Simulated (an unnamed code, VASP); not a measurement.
# W (W(110)) in two plane-wave programs, part 2 of 2

One calculation is typed for both programs; each brings its own data sets and cutoff. How far apart do they land?

VASP 6.6.1 and the unnamed code.

So far: The structure; VASP: single point, PBE.

### 3. The unnamed code: single point, PBE

Level of this step: the unnamed code beside VASP: Kohn-Sham DFT, plane waves, PBE (unnamed code).

The unnamed code runs on its default PAW (the set named soft_2) files.

The same cell, functional, mesh and smearing now go to the unnamed code, which takes its cutoff from its data sets.

Contents of input.yaml:

```yaml
crystal:
  lattice:
    - [6.3441232764, 0.0, 0.0]
    - [3.1720616382, 4.4859725894, 0.0]
    - [0.0, 0.0, 21.7289588841]
  atoms:
    - { symbol: W, position: [0.75, 0.5, 0.3451615] }
    - { symbol: W, position: [0.25, 0.5, 0.3451615] }
    - { symbol: W, position: [0.75, 0.0, 0.3451615] }
    - { symbol: W, position: [0.25, 0.0, 0.3451615] }
    - { symbol: W, position: [0.0, 0.0, 0.44838717] }
    - { symbol: W, position: [0.5, 0.0, 0.44838717] }
    - { symbol: W, position: [0.0, 0.5, 0.44838717] }
    - { symbol: W, position: [0.5, 0.5, 0.44838717] }
    - { symbol: W, position: [0.75, 0.5, 0.5519757552] }
    - { symbol: W, position: [0.25, 0.5, 0.5519757552] }
    - { symbol: W, position: [0.75, 0.0, 0.5519757552] }
    - { symbol: W, position: [0.25, 0.0, 0.5519757552] }
    - { symbol: W, position: [0.0, 0.0, 0.6509257998] }
    - { symbol: W, position: [0.5, 0.0, 0.6509257998] }
    - { symbol: W, position: [0.0, 0.5, 0.6509257998] }
    - { symbol: W, position: [0.5, 0.5, 0.6509257998] }
hamiltonian:
  xc: pbe
  pseudopotentials: { kind: paw }
kpoints:
  mp_grid: { grid: [5, 5, 1] }
scf:
  occupations: { method: methfessel_paxton, width: 0.15 }
  n_extra_bands: 8
efield:
  axis: 3
  dipole_correction: true
  ramp_width: 0.04
output:
  forces: true
  eigenvalues: true
```

Started as:

```sh
dft run input.yaml --threads 8 --pin off --max-ram 18432MiB --backend cpu --events-out ev --progress --plain --runs-dir out
```

Numbers of over 12 decimals in the logs are rounded to 6 here.

The program printed:

```text
scf.n_extra_bands = 8 over 112 filled bands (N_el = 224.0): the run solves 120 bands
Engine: dft, aarch64-unknown-linux-gnu
Pseudopotentials: kind: paw
Pseudopotential: W, paw, valence charge 14, recommended cutoff 420 eV (normal), W.paw
Functional definition: PBE
  parameter kappa = 0.804
  parameter beta = 0.066725
  exchange = pbe_x(kappa = kappa, mu = beta*pi^2/3)
  correlation = pbe_c(beta = beta)
Crystal: 16 atoms, lattice volume = 618.397 Å³
Basis set: ecut = 420 eV, 12081 PW (Γ), exchange–correlation on 90×80×300 points (8 copies of the dense FFT grid, shifted against one another)
Bands: 120, of which v1, the nominal top of the filled ones, is band 112 counted from 1 (111 counted from 0)
Symmetry: 16 space group operations
Space group: Cmm2 (ITA 35), of the structure as read, at distance tolerance 8.5e-5 Å
k-points: 9 of 25
Non-local potential: W, projectors of the file, l = 0: 3, l = 1: 2, l = 2: 2, l = 3: 1
PAW form: soft (Blöchl's): semilocal exchange-correlation on the pseudo side does not see the compensation charge
PAW one-centre angular grid: W, 590 points (default); XC on 64 Gauss nodes
Initial density: superposition of atomic densities (neutral atoms: chi_scale 0, normalization atom), corrected by the library's trained network
Initial wavefunctions: pseudopotential atomic-orbital guess
Functional: x = pbe(κ = 0.804, μ = 0.219515), c = pbe(β = 0.066725)
SCF iter   1: F=—  HF=-166145.666281 eV  |F-HF|=—  |Δ(HF+E_count)|=         —  Δρ=9.40e-3  dr2=5.58e0  ethr=1.77e-3  p=0.015 e·Å  D=4.44e-3 V/Å  ΔV_dip=-0.10 eV  dr2_dipole=1.92e-3  V_vac-E_F(+/−)=4.97/5.07 eV  ⟨swp⟩=8.8  Hψ=5609  notcnv=0
efield: sawtooth ramp at fractional position 0.9780 (placed from the atoms, in the widest stretch of the axis that holds none; the zero of the levels goes with the place), width 0.0400; the density the first Hamiltonian is built on has a dipole p = 0.015 e·Å; the dipole correction subtracts the counter field D = 4.44e-3 V/Å, which shifts the + side's vacuum level by -0.10 eV against the − side's; the planar-averaged density in the ramp window peaks in size at 3.6e-5 e/Å³
preconditioner: auto → LDOS  [metal: Δε(μ)=0.067 eV  Ē_g=3.822 eV  σ=0.150 eV  W_gap=0.35  n_scr=110 (ndim 8)  ℏωp=14.6 eV  f_vac=0.509  D(μ)=16.37/eV (n_scr^D=102)  β→1.0]
SCF iter   2: F=—  HF=-166145.413263 eV  |F-HF|=—  |Δ(HF+E_count)|=   2.53e-1  S|Δr|=    0.00e0  Δρ=2.72e-3  dr2=8.10e-2  ethr=1.77e-3  p=0.022 e·Å  D=6.48e-3 V/Å  ΔV_dip=-0.14 eV  dr2_dipole=1.69e-2  V_vac-E_F(+/−)=4.84/4.98 eV  ⟨swp⟩=2.4  Hψ=1424  notcnv=0  defer=1
SCF iter   3: F=—  HF=-166145.413997 eV  |F-HF|=—  |Δ(HF+E_count)|=   7.34e-4  S|Δr|=    0.00e0  Δρ=6.10e-4  dr2=7.71e-3  ethr=3.62e-5  p=0.019 e·Å  D=5.46e-3 V/Å  ΔV_dip=-0.12 eV  dr2_dipole=4.91e-6  V_vac-E_F(+/−)=4.83/4.95 eV  ⟨swp⟩=3.1  Hψ=1794  notcnv=0  defer=1
SCF iter   4: F=—  HF=-166145.413908 eV  |F-HF|=—  |Δ(HF+E_count)|=   8.86e-5  S|Δr|=    0.00e0  Δρ=1.72e-4  dr2=7.33e-4  ethr=3.44e-6  p=0.019 e·Å  D=5.45e-3 V/Å  ΔV_dip=-0.12 eV  dr2_dipole=1.24e-4  V_vac-E_F(+/−)=4.82/4.94 eV  ⟨swp⟩=2.7  Hψ=1623  notcnv=0  defer=1
SCF iter   5: F=—  HF=-166145.413853 eV  |F-HF|=—  |Δ(HF+E_count)|=   5.49e-5  S|Δr|=    0.00e0  Δρ=4.70e-5  dr2=3.56e-5  ethr=3.27e-7  p=0.018 e·Å  D=5.33e-3 V/Å  ΔV_dip=-0.12 eV  dr2_dipole=1.03e-5  V_vac-E_F(+/−)=4.82/4.94 eV  ⟨swp⟩=3.0  Hψ=1759  notcnv=0  defer=1
SCF iter   6: F=—  HF=-166145.413982 eV  |F-HF|=—  |Δ(HF+E_count)|=   1.29e-4  S|Δr|=    0.00e0  Δρ=1.60e-5  dr2=8.04e-6  ethr=1.59e-8  p=0.018 e·Å  D=5.25e-3 V/Å  ΔV_dip=-0.11 eV  dr2_dipole=8.21e-8  V_vac-E_F(+/−)=4.82/4.93 eV  ⟨swp⟩=3.0  Hψ=2072  notcnv=0  defer=1
SCF iter   7: F=—  HF=-166145.413982 eV  |F-HF|=—  |Δ(HF+E_count)|=   2.77e-7  S|Δr|=    0.00e0  Δρ=5.43e-6  dr2=9.66e-7  ethr=3.59e-9  p=0.018 e·Å  D=5.22e-3 V/Å  ΔV_dip=-0.11 eV  dr2_dipole=1.16e-8  V_vac-E_F(+/−)=4.82/4.93 eV  ⟨swp⟩=2.4  Hψ=1621  notcnv=0  defer=1
SCF iter   8: F=-166145.413982 eV  HF=-166145.413982 eV  |F-HF|=1.64e-8  |Δ(HF+E_count)|=   2.91e-7  S|Δr|=    0.00e0  Δρ=2.12e-6  dr2=7.72e-8  ethr=4.46e-11  p=0.018 e·Å  D=5.19e-3 V/Å  ΔV_dip=-0.11 eV  dr2_dipole=1.43e-10  V_vac-E_F(+/−)=4.82/4.93 eV  ⟨swp⟩=11.0  Hψ=5778  notcnv=0
SCF 1 converged in 8 iterations: F = -166145.413982 eV  dr2 = 7.72e-8
  greatest PAW one-centre occupation: 1.000 electrons in one spin orbital (limit 2), on the W atom at site 3 (counted from 0), in its partial waves of l = 0
SCF converged after 8 iterations
Stability not checked: this state was not tested for a lower state beside it, because cold or Methfessel-Paxton smearing, or corrected tetrahedra, fill the levels in a way that the test cannot read (fill_not_monotonic; see scf.lower_state_search)
Free energy (F): -166145.413982 eV
Harris-Foulkes:  -166145.413982 eV  (|F-HF|=1.64e-8)
Internal energy: -166145.410130 eV  (E = F + TS)
E sigma→0 (E₀):  -166145.413019 eV
Entropy (-TS):   -0.003852 eV (-0.241 meV/atom)
Fermi energy:    6.497160 eV
Step filling:    the computed levels leave a gap of 0.0205 eV = 0.1 smearing widths at the electron count; against every level under it full and every level over it empty, smearing changes F+E_penalty+E_count by -5.125 meV and its σ→0 estimate by -4.162 meV
Dipole field:    D = 0.005200 V/Å  (p = 0.017769 e·Å, saw-weighted, corrected)
Work function:   Φ+ = 4.8189 eV   Φ− = 4.9319 eV
Levels:          The Fermi level and band energies are counted from a zero that moves with the ramp; work functions are not
--- Per-component energies (eV) ---
  E_band       = -4880.054216
  E_kinetic    = 7168.835351
  E_local      = -216951.123724  (includes V_loc(G=0)·N_el)
  E_nonlocal   = 17.613614
  E_hartree    = 105340.136827
  E_xc         = -4253.237149
  E_vxc        = -3797.075013  (∫ρ·V_xc dr)
  E_paw        = -136999.501116  (= ΣΔE_a)
  E_vpaw       = -1998.477043  (= ΣTr[D̂ρ^β])
  E_aug_tail   = -0.000954  (compensation charges beyond the density's cutoff)
  E_efield     = 0.000046  (sawtooth field / dipole correction)
  E_vefield    = -0.026959  (∫n·V_field dr)
  E_ewald      = 79531.866974
  E_smearing   = -0.003852  (= −TS)
  E_closure    = -0.000000  (closes the sum)
  Σ components = -166145.413982   (vs F -166145.413982, Δ=0.00e0)
--- Forces (eV/Å), atoms counted from 1 ---
  atom   1  W      0.00000000     0.00000000     0.50750396
  atom   2  W      0.00000000     0.00000000     0.50750396
  atom   3  W      0.00000000     0.00000000     0.50750396
  atom   4  W      0.00000000     0.00000000     0.50750396
  atom   5  W     -0.00000000     0.00000000    -0.64771424
  atom   6  W     -0.00000000     0.00000000    -0.64771424
  atom   7  W     -0.00000000     0.00000000    -0.64771424
  atom   8  W     -0.00000000     0.00000000    -0.64771424
  atom   9  W     -0.00000000    -0.00000000    -0.09396102
  atom  10  W     -0.00000000    -0.00000000    -0.09396102
  atom  11  W     -0.00000000    -0.00000000    -0.09396102
  atom  12  W     -0.00000000    -0.00000000    -0.09396102
  atom  13  W      0.00000000     0.00000000     0.23409748
  atom  14  W      0.00000000     0.00000000     0.23409748
  atom  15  W      0.00000000    -0.00000000     0.23409748
  atom  16  W      0.00000000     0.00000000     0.23409748
  max |Σ_I F_I| component: 2.95e-4 eV/Å
--- Band table (eV; the first three rows and the last of 9) ---
  k-point 0: bands = [... 108 lower, 7.1792, 7.2068, 7.2068, 7.2182, 7.2182, 7.2322, 7.5676, 7.6387, ... 4 higher]
  k-point 1: bands = [... 108 lower, 6.2917, 6.3696, 6.8113, 6.8113, 7.0439, 7.1177, 7.1665, 7.3796, ... 4 higher]
  k-point 2: bands = [... 108 lower, 5.7207, 5.7279, 5.7440, 6.0238, 6.1481, 6.1481, 6.5543, 6.6242, ... 4 higher]
  k-point 8: bands = [... 108 lower, 5.2420, 5.3107, 6.2557, 6.3009, 6.5468, 6.6276, 6.9141, 7.0291, ... 4 higher]
```

The job ended after 17 s (8 threads of Arm Neoverse N1, shared host; peak memory 2.8 GiB; 2.1 min of CPU time).

Reading the cycles: dr2 is the Hartree energy of the density residual (eV), the measure of convergence; HF is the Harris–Foulkes estimate of the energy, which meets the free energy F at convergence.

### 4. Comparison

Known differences besides the PAW data sets themselves: the data sets hold 224 valence electrons in the unnamed code (default PAW (the set named soft_2) files) and 96 in VASP; the cutoff is 420 eV in the unnamed code and 320 eV in VASP (PREC = Normal, projectors in real space). Total energies have different zeros and are not compared.

Both answers:

```
                                   quantity  unnamed  VASP  difference
 work function, lower of the two faces (eV)    4.82  4.83       -0.01
work function, higher of the two faces (eV)    4.93  4.95       -0.01
```

Forces on 10 of the 16 atoms, picked by the larger force of the two programs (eV/Å; atoms numbered as in POSCAR):

| atom | unnamed code x, y, z | VASP x, y, z |
| --- | --- | --- |
| W1 | 0.000, 0.000, 0.508 | 0.000, 0.000, 0.684 |
| W2 | 0.000, 0.000, 0.508 | 0.000, 0.000, 0.684 |
| W3 | 0.000, 0.000, 0.508 | 0.000, 0.000, 0.684 |
| W4 | 0.000, 0.000, 0.508 | 0.000, 0.000, 0.684 |
| W5 | 0.000, 0.000, -0.648 | 0.000, 0.000, -0.685 |
| W6 | 0.000, 0.000, -0.648 | 0.000, 0.000, -0.685 |
| W7 | 0.000, 0.000, -0.648 | 0.000, 0.000, -0.685 |
| W8 | 0.000, 0.000, -0.648 | 0.000, 0.000, -0.685 |
| W14 | 0.000, 0.000, 0.234 | 0.000, 0.000, 0.002 |
| W16 | 0.000, 0.000, 0.234 | 0.000, 0.000, 0.002 |

The forces differ by 89 meV/Å r.m.s., which is 31.9 % of the r.m.s. force of 0.28 eV/Å (both taken over all components, held atoms included).

### 5. What moves the difference

The difference is large enough to ask for its cause, so further runs change the set-up of one program at a time, as the table lists.

```csv
run,r.m.s. force difference (% of the r.m.s. force)
as above,32
norm-conserving potentials (cutoff 1007 eV),33
```

The further unnamed-code run took 69 s on 8 threads of Arm Neoverse N1, shared host.

### 6. Results

| Quantity | Value |
| --- | --- |
| r.m.s. force difference (single point, PBE) | 32 % of the r.m.s. force |

**Reading.** The r.m.s. force difference is 32 % of the r.m.s. force (single point, PBE), beyond the 3 % picked in this series as the mark of a large difference. For single point, PBE: no further run halves the r.m.s. force difference; only the unnamed code's side was varied. 1 further run on this material is not shown. How closely two codes agree says nothing of how well the functional describes the real material.

[Lines on the potential files, build, host, timing and source positions are cut from VASP's logs without a mark.]

[Logs are printed without paths, hosts, clocks, repeated set-up lines and the standing remarks that a program may print on its own settings, such as how far it seeks lower states.]

[Hosts, paths, dates, database ids (printed as entryN), source tags and the programs' standing remarks are cut or masked in the printed files.]
